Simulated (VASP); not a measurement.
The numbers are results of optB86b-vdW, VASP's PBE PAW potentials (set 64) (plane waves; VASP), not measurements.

A VASP calculation is set up with these files.

**POSCAR**
```
Mg2Ge
3.1864150
  0.0000000000   0.9999999777   0.9999999777
  0.9999999777   0.0000000000   0.9999999777
  0.9999999777   0.9999999777   0.0000000000
Mg Ge
2 1
direct
  0.2500000000   0.2500000000   0.2500000000
  0.7500000000   0.7500000000   0.7500000000
  0.0000000000   0.0000000000   0.0000000000
```

File KPOINTS:
```
k-points along high-symmetry lines
15
Line-mode
Reciprocal
  0.000000   0.000000   0.000000 ! GAMMA
  0.500000   0.000000   0.500000 ! X

  0.500000   0.000000   0.500000 ! X
  0.625000   0.250000   0.625000 ! U

  0.375000   0.375000   0.750000 ! K
  0.000000   0.000000   0.000000 ! GAMMA

  0.000000   0.000000   0.000000 ! GAMMA
  0.500000   0.500000   0.500000 ! L

  0.500000   0.500000   0.500000 ! L
  0.500000   0.250000   0.750000 ! W

  0.500000   0.250000   0.750000 ! W
  0.500000   0.000000   0.500000 ! X
```

INCAR:
```
AGGAC  =  0.0
ALGO  =  Normal
EDIFF  =  1E-7
ENCUT  =  520
GGA  =  MK
ICHARG  =  11
ISMEAR  =  0
LASPH  =  T
LCHARG  =  F
LMAXMIX  =  4
LORBIT  =  11
LREAL  =  F
LUSE_VDW  =  T
LWAVE  =  F
NELM  =  100
PARAM1  =  0.1234
PARAM2  =  1.0
PREC  =  Accurate
SIGMA  =  0.05
SYSTEM  =  Mg2Ge
```

POTCAR, in this order: Mg Ge_d (PBE.64 set). Program: vasp_std. Read from the step before: CHGCAR.

What VASP printed:

### OSZICAR
```
       N       E                     dE             d eps       ncg     rms          rms(c)
DAV:   1     0.838908964501E+02    0.83891E+02   -0.90368E+03  2450   0.228E+03
DAV:   2     0.828363836776E+01   -0.75607E+02   -0.72938E+02  2440   0.416E+02
DAV:   3    -0.849558276052E+00   -0.91332E+01   -0.88995E+01  2930   0.959E+01
DAV:   4    -0.110709881474E+01   -0.25754E+00   -0.25738E+00  2760   0.168E+01
DAV:   5    -0.111307372087E+01   -0.59749E-02   -0.59746E-02  3042   0.274E+00
DAV:   6    -0.111328472015E+01   -0.21100E-03   -0.21100E-03  2818   0.423E-01
DAV:   7    -0.111329681396E+01   -0.12094E-04   -0.12093E-04  3373   0.949E-02
DAV:   8    -0.111329705983E+01   -0.24587E-06   -0.24641E-06  2703   0.100E-02
DAV:   9    -0.111329707419E+01   -0.14357E-07   -0.14161E-07  2134   0.224E-03
   1 F= -.11132971E+01 E0= -.11132526E+01  d E =-.888636E-04
```

**OUTCAR**
```
 val. band max:        3.4969492599   @ k =   0.0000   0.0000   0.0000

 cond. band min:       3.6909429273   @ k =   0.5000   0.0000   0.5000



 k-point     1 :       0.0000    0.0000    0.0000
  band No.  band energies     occupation
      1     -20.1663      2.00000
      2     -20.1663      2.00000
      3     -20.1663      2.00000
      4     -20.1474      2.00000
      5     -20.1474      2.00000
      6      -6.2601      2.00000
      7       3.4969      1.99656
      8       3.4969      1.99656
      9       3.4969      1.99656
     10       4.5943      0.00000
     11       6.3795      0.00000
     12       6.3795      0.00000
     13       6.3795      0.00000

 k-point     2 :       0.0357    0.0000    0.0357
  band No.  band energies     occupation
      1     -20.1663      2.00000
      2     -20.1663      2.00000
      3     -20.1663      2.00000
      4     -20.1474      2.00000
      5     -20.1474      2.00000
      6      -6.2458      2.00000
      7       3.2990      2.00000
      8       3.4442      1.99999
      9       3.4442      1.99999
     10       4.8039      0.00000
     11       6.3209      0.00000
     12       6.4550      0.00000
     13       6.4550      0.00000

 k-point     3 :       0.0714    0.0000    0.0714
  band No.  band energies     occupation
      1     -20.1664      2.00000
      2     -20.1662      2.00000
      3     -20.1662      2.00000
      4     -20.1474      2.00000
      5     -20.1473      2.00000
      6      -6.2033      2.00000
      7       2.9054      2.00000
      8       3.3018      2.00000
      9       3.3018      2.00000
     10       5.2259      0.00000
     11       6.1622      0.00000
     12       6.6651      0.00000
     13       6.6651      0.00000

 k-point     4 :       0.1071    0.0000    0.1071
  band No.  band energies     occupation
      1     -20.1664      2.00000
      2     -20.1660      2.00000
      3     -20.1660      2.00000
      4     -20.1475      2.00000
...
```

The density is held fixed in this step, so its total energy and stress have no physical meaning.

The compound is Mg2Ge in the antifluorite structure. It was relaxed first.
